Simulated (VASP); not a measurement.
# A VASP study of GdN (PBE + D3(BJ) + U): structure first, properties next

Wanted: the relaxed cell of GdN and its properties. The steps: magnetic order: ferromagnetic, magnetic order: antiferromagnetic, q = (0, 0, 1/2), magnetic order: antiferromagnetic, q = (1/2, 1/2, 0), the orders side by side, full relaxation (PBE + D3(BJ) + U), second relaxation, density, ELF and potential (PBE + D3(BJ) + U), band structure (PBE + D3(BJ) + U), total and projected DOS (PBE + D3(BJ) + U) and vibrations at Γ (PBE + D3(BJ) + U). The start is a cell from a database of measured crystal structures.

Main program and level: VASP 6.6.1; PBE with D3(BJ), DFT+U (Gd f 7 eV), spin-polarised from a ferromagnetic start (one magnetic atom a cell); plane waves and PAW (Gd, N), in the first sound run; inputs show where later runs differ.

The database entry behind the starting cell differs from later determinations by our own check (about 0.3 % long), so it need not match the best structure at ambient conditions.

## 1. Set-up

The structure is cubic, space group Fm-3m (No. 225). Conventional cell: a = 4.999 Å, b = 4.999 Å, c = 4.999 Å, α = 90.00°, β = 90.00°, γ = 90.00°. Nearest to Gd lie 6 N at 2.50 Å. Nearest to N lie 6 Gd at 2.50 Å. Farther neighbours and most contacts between anions are not listed.

## 2. Magnetic order: ferromagnetic

The properties of a magnet depend on its order, so a few collinear patterns are compared first on the cell as listed, beginning with all moments parallel. PBE, the usual starting point, adds the gradient of the density. A dispersion term adds the long-range attraction that semilocal functionals lack. D3 with Becke-Johnson damping keeps a finite attraction at short range. A Hubbard U penalises fractional filling of the localised shell, which semilocal functionals favour.

INCAR

```
SYSTEM = GdN
PREC = Accurate
ENCUT = 520
EDIFF = 1E-06
NELM = 150
ISMEAR = 0
SIGMA = 0.05
LREAL = .FALSE.
ALGO = Normal
GGA = PE
IVDW = 12
NBANDS = 23
ISPIN = 2
MAGMOM = 7 0
LDAU = .TRUE.
LDAUTYPE = 2
LDAUL = 3 -1
LDAUU = 7 0
LDAUJ = 0 0
LDAUPRINT = 1
LASPH = .TRUE.
LMAXMIX = 6
AMIX = 0.2
BMIX = 1E-04
AMIX_MAG = 0.8
BMIX_MAG = 1E-04
LORBIT = 11
LWAVE = .FALSE.
LCHARG = .FALSE.
KPAR = 4
ISIF = 2
```

POSCAR

```
GdN
1.0
    0.0000000000      2.4995000000      2.4995000000
    2.4995000000      0.0000000000      2.4995000000
    2.4995000000      2.4995000000      0.0000000000
Gd N
1 1
Direct
    0.0000000000      0.0000000000      0.0000000000
    0.5000000000      0.5000000000      0.5000000000
```

KPOINTS

```
Automatic mesh
0
Gamma
8 8 8
0 0 0
```

The projector-augmented-wave data sets are Gd and N (PBE family, release 64).

Launch:

```sh
$ mpirun -np 4 vasp_std
```

Output:

```text
[banner, memory and clock lines left out]
running    4 mpi-ranks, on    1 nodes
 distrk:  each k-point on    1 cores,    4 groups
 distr:  one band on    1 cores,    1 groups

 POSCAR found type information on POSCAR GdN
 POSCAR found :  2 types and       2 ions
 LDA part: xc-table for (Slater+PW92), standard interpolation
 POSCAR, INCAR and KPOINTS ok, starting setup
 FFT: planning ... GRIDC
 FFT: planning ... GRID_SOFT
 FFT: planning ... GRID
 WAVECAR not read
 entering main loop
       N       E                     dE             d eps       ncg     rms          rms(c)
DAV:   1     0.136179786466E+03    0.13618E+03   -0.81199E+03  3806   0.530E+03
DAV:   2    -0.173358723043E+01   -0.13791E+03   -0.11718E+03  3777   0.472E+02
DAV:   3    -0.172364635321E+02   -0.15503E+02   -0.15213E+02  3828   0.106E+02
DAV:   4    -0.192471340342E+02   -0.20107E+01   -0.19988E+01  5037   0.257E+01
DAV:   5    -0.193216756090E+02   -0.74542E-01   -0.74419E-01  3941   0.602E+00    0.414E+01
DAV:   6    -0.222410916018E+02   -0.29194E+01   -0.93071E+00  4140   0.989E+01    0.436E+01
DAV:   7    -0.226994884009E+02   -0.45840E+00   -0.17364E+00  4263   0.195E+01    0.432E+01
DAV:   8    -0.227249064729E+02   -0.25418E-01   -0.12807E-01  4354   0.325E+00    0.370E+01
DAV:   9    -0.227804765060E+02   -0.55570E-01   -0.97432E-02  3441   0.435E+00    0.183E+01
DAV:  10    -0.227604963075E+02    0.19980E-01   -0.62863E-02  4624   0.584E+00    0.842E+00
DAV:  11    -0.227617835525E+02   -0.12872E-02   -0.76565E-03  4188   0.115E+00    0.282E+00
DAV:  12    -0.227618477412E+02   -0.64189E-04   -0.64348E-04  4164   0.157E-01    0.271E+00
DAV:  13    -0.227618439520E+02    0.37892E-05   -0.41253E-05  4615   0.688E-02    0.240E+00
DAV:  14    -0.227616433124E+02    0.20064E-03   -0.67727E-04  4198   0.403E-01    0.162E+00
DAV:  15    -0.227616495329E+02   -0.62205E-05   -0.17191E-04  4342   0.212E-01    0.625E-01
DAV:  16    -0.227616363405E+02    0.13192E-04   -0.29399E-05  4208   0.126E-01    0.257E-01
DAV:  17    -0.227616353871E+02    0.95336E-06   -0.45518E-06  4125   0.448E-02
   1 F= -.23517189E+02 E0= -.23517154E+02  d E =-.705783E-04  mag=     7.0000
```

The job ended after 16 s (4 MPI ranks of Intel Xeon 6975P-C (Granite Rapids), shared host; peak memory 0.8 GiB; 50 s of CPU time).

Lines that name or quote the potential files are left out of all logs, and their timing lines are given in words.

OUTCAR, selected parts (step 2):

```text
ion  position               nearest neighbor table
   1  0.000  0.000  0.000-   2 2.50   2 2.50   2 2.50   2 2.50   2 2.50   2 2.50
   2  0.500  0.500  0.500-   1 2.50   1 2.50   1 2.50   1 2.50   1 2.50   1 2.50

  LATTYP: Found a face centered cubic cell.
 ALAT       =     4.9990000000

 Subroutine GETGRP returns: Found 48 space group operations
 (whereof 48 operations were pure point group operations)

The static configuration has the point symmetry O_h .

 Found     29 irreducible k-points:

   k-points           NKPTS =     29   k-points in BZ     NKDIM =     29   number of bands    NBANDS=     23

   dimension x,y,z NGX =    28 NGY =   28 NGZ =   28
   dimension x,y,z NGXF=    56 NGYF=   56 NGZF=   56

   ENCUT  =  520.0 eV  38.22 Ry    6.18 a.u.   6.57  6.57  6.57*2*pi/ulx,y,z

   NELECT =      23.0000    total number of electrons

 k-points in reciprocal lattice and weights: Automatic mesh
   0.00000000  0.00000000  0.00000000       0.002
   0.12500000  0.00000000  0.00000000       0.016
   0.25000000  0.00000000  0.00000000       0.016
   0.37500000  0.00000000  0.00000000       0.016
   0.50000000  0.00000000  0.00000000       0.008
   0.12500000  0.12500000  0.00000000       0.012
   0.25000000  0.12500000  0.00000000       0.047
   0.37500000  0.12500000  0.00000000       0.047
   0.50000000  0.12500000  0.00000000       0.047
[...]
-0.37500000  0.50000000  0.12500000       0.023
  -0.25000000  0.50000000  0.25000000       0.012

atom =   1  type =  1  l = 3

 onsite density matrix

spin component  1

  0.9924 -0.0000  0.0011 -0.0000 -0.0000 -0.0000  0.0000
 -0.0000  0.9896  0.0000 -0.0000  0.0000  0.0000 -0.0000
  0.0011  0.0000  0.9918  0.0000  0.0000  0.0000 -0.0000
 -0.0000 -0.0000  0.0000  0.9933 -0.0000  0.0000 -0.0000
 -0.0000  0.0000  0.0000 -0.0000  0.9918 -0.0000 -0.0011
 -0.0000  0.0000  0.0000  0.0000 -0.0000  0.9909 -0.0000
  0.0000 -0.0000 -0.0000 -0.0000 -0.0011 -0.0000  0.9924

spin component  2

  0.0069  0.0000  0.0030 -0.0000  0.0000  0.0000  0.0000
  0.0000  0.0004 -0.0000  0.0000  0.0000  0.0000 -0.0000
  0.0030 -0.0000  0.0054  0.0000  0.0000 -0.0000 -0.0000
 -0.0000  0.0000  0.0000  0.0092 -0.0000  0.0000  0.0000
  0.0000  0.0000  0.0000 -0.0000  0.0054  0.0000 -0.0030
  0.0000  0.0000 -0.0000  0.0000  0.0000  0.0031 -0.0000
  0.0000 -0.0000 -0.0000  0.0000 -0.0030 -0.0000  0.0069

 occupancies and eigenvectors

  o =  0.0004  v =  0.0000  0.0000  0.0000  0.0000  0.0000  0.0000  0.0000  0.0000 -1.0000 -0.0000 -0.0000  0.0000  0.0000  0.0000      0.0000  0.0000  0.0000  0.0000  0.0000  0.0000  0.0000  0.0000  0.0000  0.0000  0.0000  0.0000  0.0000  0.0000
  o =  0.0031  v =  0.0000  0.0000  0.0000  0.0000  0.0000  0.0000  0.0000 -0.6124 -0.0000  0.7906 -0.0000  0.0004  0.0001  0.0003      0.0000  0.0000  0.0000  0.0000  0.0000  0.0000  0.0000  0.0000  0.0000  0.0000  0.0000  0.0000  0.0000  0.0000
  o =  0.0031  v =  0.0000  0.0000  0.0000  0.0000  0.0000  0.0000  0.0000 -0.0001 -0.0000  0.0001  0.0000  0.0016 -1.0000  0.0013      0.0000  0.0000  0.0000  0.0000  0.0000  0.0000  0.0000  0.0000  0.0000  0.0000  0.0000  0.0000  0.0000  0.0000
  o =  0.0031  v =  0.0000  0.0000  0.0000  0.0000  0.0000  0.0000  0.0000  0.0003  0.0000 -0.0004  0.0000  0.7906  0.0021  0.6124      0.0000  0.0000  0.0000  0.0000  0.0000  0.0000  0.0000  0.0000  0.0000  0.0000  0.0000  0.0000  0.0000  0.0000
  o =  0.0092  v =  0.0000  0.0000  0.0000  0.0000  0.0000  0.0000  0.0000 -0.0003  0.0000 -0.0002 -1.0000  0.0001 -0.0000 -0.0001      0.0000  0.0000  0.0000  0.0000  0.0000  0.0000  0.0000  0.0000  0.0000  0.0000  0.0000  0.0000  0.0000  0.0000
  o =  0.0092  v =  0.0000  0.0000  0.0000  0.0000  0.0000  0.0000  0.0000  0.7906  0.0000  0.6124 -0.0004  0.0002 -0.0000 -0.0003      0.0000  0.0000  0.0000  0.0000  0.0000  0.0000  0.0000  0.0000  0.0000  0.0000  0.0000  0.0000  0.0000  0.0000
  o =  0.0092  v =  0.0000  0.0000  0.0000  0.0000  0.0000  0.0000  0.0000 -0.0003 -0.0000 -0.0002  0.0001  0.6124  0.0000 -0.7906      0.0000  0.0000  0.0000  0.0000  0.0000  0.0000  0.0000  0.0000  0.0000  0.0000  0.0000  0.0000  0.0000  0.0000
  o =  0.9896  v =  0.0000 -1.0000 -0.0000  0.0000 -0.0000  0.0000 -0.0000  0.0000  0.0000  0.0000  0.0000  0.0000  0.0000  0.0000      0.0000  0.0000  0.0000  0.0000  0.0000  0.0000  0.0000  0.0000  0.0000  0.0000  0.0000  0.0000  0.0000  0.0000
  o =  0.9909  v = -0.6124 -0.0000  0.7906 -0.0000  0.0003 -0.0004  0.0002  0.0000  0.0000  0.0000  0.0000  0.0000  0.0000  0.0000      0.0000  0.0000  0.0000  0.0000  0.0000  0.0000  0.0000  0.0000  0.0000  0.0000  0.0000  0.0000  0.0000  0.0000
  o =  0.9909  v =  0.0000 -0.0000 -0.0000 -0.0000  0.6325  0.5999  0.4900  0.0000  0.0000  0.0000  0.0000  0.0000  0.0000  0.0000      0.0000  0.0000  0.0000  0.0000  0.0000  0.0000  0.0000  0.0000  0.0000  0.0000  0.0000  0.0000  0.0000  0.0000
  o =  0.9909  v = -0.0003  0.0000  0.0004 -0.0000 -0.4742  0.8001 -0.3673  0.0000  0.0000  0.0000  0.0000  0.0000  0.0000  0.0000      0.0000  0.0000  0.0000  0.0000  0.0000  0.0000  0.0000  0.0000  0.0000  0.0000  0.0000  0.0000  0.0000  0.0000
  o =  0.9933  v = -0.7906  0.0000 -0.6124 -0.0002 -0.0003 -0.0000  0.0004  0.0000  0.0000  0.0000  0.0000  0.0000  0.0000  0.0000      0.0000  0.0000  0.0000  0.0000  0.0000  0.0000  0.0000  0.0000  0.0000  0.0000  0.0000  0.0000  0.0000  0.0000
  o =  0.9933  v = -0.0004 -0.0000 -0.0003  0.0044  0.6124  0.0000 -0.7906  0.0000  0.0000  0.0000  0.0000  0.0000  0.0000  0.0000      0.0000  0.0000  0.0000  0.0000  0.0000  0.0000  0.0000  0.0000  0.0000  0.0000  0.0000  0.0000  0.0000  0.0000
  o =  0.9933  v =  0.0002 -0.0000  0.0001 -1.0000  0.0027 -0.0000 -0.0035  0.0000  0.0000  0.0000  0.0000  0.0000  0.0000  0.0000      0.0000  0.0000  0.0000  0.0000  0.0000  0.0000  0.0000  0.0000  0.0000  0.0000  0.0000  0.0000  0.0000  0.0000

 average (electrostatic) potential at core
       1 -40.5698       2 -63.1758

 E-fermi :   3.6841

 spin component 1
 k-point     1 :       0.0000    0.0000    0.0000
  band No.  band energies     occupation
    ...
      8      -3.0188      1.00000
      9      -2.9728      1.00000
     10      -2.8118      1.00000
     11      -2.8118      1.00000
     12      -2.8118      1.00000
     13       3.9299      0.00000
     14       3.9299      0.00000
     15       3.9299      0.00000
     16       6.3655      0.00000
     17       6.3655      0.00000
    ...

 k-point     2 :       0.1250    0.0000    0.0000
  band No.  band energies     occupation
    ...
     11      -2.8280      1.00000
     12      -2.8112      1.00000
     13       2.9132      1.00000
     14       3.3467      1.00000
     15       3.3467      1.00000
     16       6.5293      0.00000
     17       6.7642      0.00000
     18       6.7642      0.00000
     19       8.0335      0.00000
     20       9.2794      0.00000
    ...

 k-point     3 :       0.2500    0.0000    0.0000
  band No.  band energies     occupation
    ...
     11      -2.8628      1.00000
     12      -2.8096      1.00000
     13       1.3294      1.00000
     14       2.3693      1.00000
     15       2.3693      1.00000
     16       7.0176      0.00000
     17       7.7630      0.00000
     18       7.7630      0.00000
     19       9.6684      0.00000
     20      11.0117      0.00000
    ...

 k-point     4 :       0.3750    0.0000    0.0000
  band No.  band energies     occupation
    ...
     11      -2.8496      1.00000
     12      -2.8081      1.00000
     13       0.0742      1.00000
     14       1.6422      1.00000
     15       1.6422      1.00000
     16       8.0387      0.00000
     17       9.0196      0.00000
     18       9.0196      0.00000
     19      10.6234      0.00000
     20      12.7822      0.00000
    ...

 k-point     5 :       0.5000    0.0000    0.0000
  band No.  band energies     occupation
    ...
     11      -2.8074      1.00000
     12      -2.7668      1.00000
     13      -0.4348      1.00000
     14       1.3792      1.00000
     15       1.3792      1.00000
     16       8.9810      0.00000
     17       9.6948      0.00000
     18       9.6948      0.00000
     19      10.3443      0.00000
     20      13.7416      0.00000
    ...

 k-point     6 :       0.1250    0.1250    0.0000
  band No.  band energies     occupation
    ...
     11      -2.8253      1.00000
     12      -2.8253      1.00000
     13       2.3452      1.00000
     14       3.6102      0.98173
     15       3.6102      0.98173
     16       5.7342      0.00000
     17       7.3352      0.00000
     18       7.3352      0.00000
     19       7.6926      0.00000
     20       8.6816      0.00000
    ...

 Edisp (eV)   -0.75555

  Total      -0.61775    -0.61775    -0.61775     0.00000    -0.00000     0.00000
  in kB     -31.69076   -31.69076   -31.69076     0.00000    -0.00000     0.00000
  external pressure =      -31.69 kB  Pullay stress =        0.00 kB

  energy-cutoff  :      520.00
  volume of cell :       31.23
      direct lattice vectors                 reciprocal lattice vectors
     0.000000000  2.499500000  2.499500000    -0.200040008  0.200040008  0.200040008
     2.499500000  0.000000000  2.499500000     0.200040008 -0.200040008  0.200040008
     2.499500000  2.499500000  0.000000000     0.200040008  0.200040008 -0.200040008

 POSITION                                       TOTAL-FORCE (eV/Angst)
 -----------------------------------------------------------------------------------
      0.00000      0.00000      0.00000         0.000000      0.000000     -0.000000
      2.49950      2.49950      2.49950        -0.000000     -0.000000      0.000000
 -----------------------------------------------------------------------------------
    total drift:                               -0.000000      0.000000      0.000000

  FREE ENERGIE OF THE ION-ELECTRON SYSTEM (eV)
  ---------------------------------------------------
  free  energy   TOTEN  =       -23.5171890699 eV

  energy  without entropy=      -23.5171184916  energy(sigma->0) =      -23.51715378

 total charge
# of ion       s       p       d       f       tot
--------------------------------------------------
    1        2.035   5.668   0.538   6.972  15.213
    2        1.248   2.387   0.000   0.000   3.635
--------------------------------------------------
tot          3.283   8.056   0.538   6.972  18.848

 magnetization (x)
# of ion       s       p       d       f       tot
--------------------------------------------------
    1       -0.006  -0.086   0.068   6.900   6.875
    2       -0.009  -0.103   0.000   0.000  -0.112
--------------------------------------------------
tot         -0.015  -0.189   0.068   6.900   6.763

[... 6 further parts left out ...]
```

The k-mesh is coarse for a metal. At this level the cell is under a tension of 3.2 GPa, so at these settings it is away from equilibrium.

This step gave:

```
SCF cycles                                        : 17
electrons                                         : 23
bands                                             : 23
irreducible k-points                              : 29
symmetry operations                               : 48
free energy (TOTEN)                               : -23.52 eV
Fermi energy                                      : 3.684 eV
pressure                                          : -3.169 GPa
moment of the cell, from the last line of the log : 7 μB
metallic                                          : yes
```

Spin moment in the PAW sphere by atom:

```csv
atom,spin moment in the PAW sphere (μB)
Gd1,6.88
N2,-0.11
```

The run ends ferromagnetic with a largest moment of 6.88 μB, and the mesh shows no gap.

[end of part 1 of 9]

[Lines on the potential files, build, host, timing and source positions are cut from VASP's logs without a mark.]

[Logs are printed without paths, hosts, clocks, repeated set-up lines and the standing remarks that a program may print on its own settings, such as how far it seeks lower states.]

[Hosts, paths, dates, database ids (printed as entryN), source tags and the programs' standing remarks are cut or masked in the printed files.]

[A measured line is paired with the nearest computed mode of its activity, which favours agreement.]

[In band tables of VASP the shares of atoms and orbitals are scaled to a sum of 1 inside the atoms' spheres.]
